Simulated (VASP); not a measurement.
Calculation: PBE GGA with spin-orbit coupling, VASP's PBE PAW potentials (set 64) (plane waves; VASP).

A VASP calculation is set up with these files.

### POSCAR
```
YN
2.4490710
  0.0000000000   1.0000000868   1.0000000868
  1.0000000868   0.0000000000   1.0000000868
  1.0000000868   1.0000000868   0.0000000000
Y N
1 1
Direct
  0.0000000000   0.0000000000   0.0000000000
  0.5000000000   0.5000000000   0.5000000000
```

INCAR:
```
! general
SYSTEM    =YN
PREC      =Accurate
ENCUT     =450
LREAL     =.FALSE.
LASPH     =.TRUE.

! electronic loop
EDIFF     =1E-6
NELM      =100
ALGO      =Normal
LMAXMIX   =4

! smearing
ISMEAR    =0
SIGMA     =0.05

! functional
GGA       =PE
GGA_COMPAT=.FALSE.

! spin
MAGMOM    =6*0
LSORBIT   =.TRUE.

! output
LWAVE     =.TRUE.
LCHARG    =.FALSE.
```

**KPOINTS**
```
kpoints
0
Gamma
 8 8 8
```

POTCAR, in this order: Y_sv N (PBE.64 set). Program: vasp_ncl.

Output

### OSZICAR
```
       N       E                     dE             d eps       ncg     rms          rms(c)
DAV:   1     0.702855837345E+02    0.70286E+02   -0.76149E+03  1392   0.120E+03
DAV:   2    -0.169297327333E+02   -0.87215E+02   -0.81332E+02  1808   0.286E+02
DAV:   3    -0.218009172213E+02   -0.48712E+01   -0.48346E+01  2264   0.561E+01
DAV:   4    -0.219707797749E+02   -0.16986E+00   -0.16978E+00  1696   0.838E+00
DAV:   5    -0.219733516164E+02   -0.25718E-02   -0.25715E-02  1856   0.969E-01    0.316E+01
DAV:   6    -0.184086341168E+02    0.35647E+01   -0.17624E+01  1696   0.307E+01    0.331E+01
DAV:   7    -0.182984977724E+02    0.11014E+00   -0.17040E+00  1736   0.923E+00    0.239E+01
DAV:   8    -0.182907606966E+02    0.77371E-02   -0.33186E-01  1720   0.497E+00    0.687E+00
DAV:   9    -0.182768742113E+02    0.13886E-01   -0.57051E-02  1816   0.164E+00    0.138E+00
DAV:  10    -0.182766366376E+02    0.23757E-03   -0.22238E-03  1720   0.375E-01    0.514E-01
DAV:  11    -0.182766799735E+02   -0.43336E-04   -0.10024E-03  1760   0.321E-01    0.197E-01
DAV:  12    -0.182766928125E+02   -0.12839E-04   -0.12601E-04  1624   0.116E-01    0.925E-02
DAV:  13    -0.182766931941E+02   -0.38161E-06   -0.93919E-06  2136   0.308E-02
   1 F= -.18276693E+02 E0= -.18276687E+02  d E =-.121382E-04  mag=     0.0000    -0.0000    -0.0000
```

File OUTCAR:
```
------------------------ aborting loop because EDIFF is reached ----------------------------------------
  FORCE on cell =-STRESS in cart. coord.  units (eV):
  Direction    XX          YY          ZZ          XY          YZ          ZX
  --------------------------------------------------------------------------------------
  Total        0.0097790      0.0097790      0.0097790     -0.0000000     -0.0000000      0.0000000
  in kB        0.5333004      0.5333004      0.5333004     -0.0000000     -0.0000000      0.0000000
  external PRESSURE =       0.5333004 kB  Pullay stress =       0.0000000 kB
  volume of cell :       29.38
      direct lattice vectors                 reciprocal lattice vectors
     0.000000000  2.449071212  2.449071212    -0.204159029  0.204159029  0.204159029
     2.449071212  0.000000000  2.449071212     0.204159029 -0.204159029  0.204159029
     2.449071212  2.449071212  0.000000000     0.204159029  0.204159029 -0.204159029
 POSITION                                       TOTAL-FORCE (eV/Angst)
 -----------------------------------------------------------------------------------
      0.00000      0.00000      0.00000         0.000000     -0.000000      0.000000
      2.44907      2.44907      2.44907        -0.000000      0.000000     -0.000000
 -----------------------------------------------------------------------------------
    total drift:                               -0.000000     -0.000000     -0.000000
  FREE ENERGIE OF THE ION-ELECTRON SYSTEM (eV)
  ---------------------------------------------------
  free  energy   TOTEN  =       -18.2766931941 eV

  energy  without entropy=      -18.2766810560  energy(sigma->0) =      -18.27668713

 Ion:    1  E_soc:     -0.0939219

 Ion:    2  E_soc:     -0.0001549
```
(Selected blocks of OUTCAR.)

File OUTCAR:
```
 val. band max:        4.1415845449   @ k =   0.0000   0.0000   0.0000

 cond. band min:       4.3176957660   @ k =   0.5000   0.5000   0.0000


 Fermi energy:         4.2271103224

 k-point     1 :       0.0000    0.0000    0.0000
  band No.  band energies     occupation
      1     -36.7378      1.00000
      2     -36.7378      1.00000
      3     -17.3514      1.00000
      4     -17.3514      1.00000
      5     -15.9138      1.00000
      6     -15.9138      1.00000
      7     -15.9138      1.00000
      8     -15.9138      1.00000
      9      -8.7781      1.00000
     10      -8.7781      1.00000
     11       4.0882      0.99996
     12       4.0882      0.99996
     13       4.1416      0.99222
     14       4.1416      0.99222
     15       4.1416      0.99222
     16       4.1416      0.99222
     17       7.2326      0.00000
     18       7.2326      0.00000
     19       7.2326      0.00000
     20       7.2326      0.00000
     21       7.2864      0.00000
     22       7.2864      0.00000
     23       8.2225      0.00000
     24       8.2225      0.00000

 k-point     2 :       0.1250    0.0000    0.0000
  band No.  band energies     occupation
      1     -36.7210      1.00000
      2     -36.7210      1.00000
      3     -17.4151      1.00000
      4     -17.4151      1.00000
      5     -16.0468      1.00000
      6     -16.0468      1.00000
      7     -15.9267      1.00000
      8     -15.9267      1.00000
      9      -8.5151      1.00000
     10      -8.5151      1.00000
     11       3.2158      1.00000
     12       3.2158      1.00000
     13       3.6163      1.00000
     14       3.6163      1.00000
     15       3.6390      1.00000
     16       3.6390      1.00000
     17       7.3577      0.00000
     18       7.3577      0.00000
     19       7.6091      0.00000
     20       7.6091      0.00000
     21       7.6394      0.00000
     22       7.6394      0.00000
     23       9.0819      0.00000
     24       9.0819      0.00000
...
```

At this cut-off the stress carries a Pulay error, which pulls relaxed volumes low.

The compound is YN in the rock salt structure. It was relaxed first.
